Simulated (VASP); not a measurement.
OSZICAR of a VASP run on NaBi (space group P4/mmm):

File OSZICAR:
```
       N       E                     dE             d eps       ncg     rms          rms(c)
DAV:   1     0.220660675794E+03    0.22066E+03   -0.10218E+04  5040   0.148E+03
DAV:   2     0.129567936262E+02   -0.20770E+03   -0.20362E+03  5106   0.442E+02
DAV:   3    -0.652183284417E+01   -0.19479E+02   -0.19291E+02  6050   0.162E+02
DAV:   4    -0.719315732776E+01   -0.67132E+00   -0.67059E+00  5858   0.318E+01
DAV:   5    -0.722707469545E+01   -0.33917E-01   -0.33916E-01  7600   0.618E+00    0.110E+00
DAV:   6    -0.718718636001E+01    0.39888E-01   -0.26992E-02  6220   0.238E+00    0.629E-01
DAV:   7    -0.716906709700E+01    0.18119E-01   -0.26544E-02  6972   0.498E+00    0.469E-01
DAV:   8    -0.716876586200E+01    0.30124E-03   -0.42954E-03  6148   0.843E-01    0.113E-01
DAV:   9    -0.716867488825E+01    0.90974E-04   -0.66854E-04  6106   0.440E-01    0.227E-02
DAV:  10    -0.716866000729E+01    0.14881E-04   -0.90650E-05  7462   0.195E-01    0.928E-03
DAV:  11    -0.716866072572E+01   -0.71843E-06   -0.11475E-05  6756   0.384E-02    0.421E-03
DAV:  12    -0.716866077403E+01   -0.48315E-07   -0.24724E-07  3176   0.686E-03
   1 F= -.71686608E+01 E0= -.71682612E+01  d E =-.799127E-03  mag=    -0.0000    -0.0000     0.0000
       N       E                     dE             ncg
```

**Question.** Which electronic solver shows in the log?

**Answer.** It is blocked Davidson (ALGO = Normal, or the opening steps of other solvers). The INCAR had ALGO = Normal.

**Question.** How was spin treated?

**Answer.** With non-collinear spinors: mag has three components.

**Question.** Can the final energy be trusted as converged?

**Answer.** The run converged. It stopped with EDIFF = 1E-6, NELM = 100 (PBEsol GGA with spin-orbit coupling, plane waves, VASP's PBE PAW potentials (set 64)).

The structure comes from a computed database's NaBi entry (P4/mmm); how it stands against other phases isn't given here. It was relaxed first.
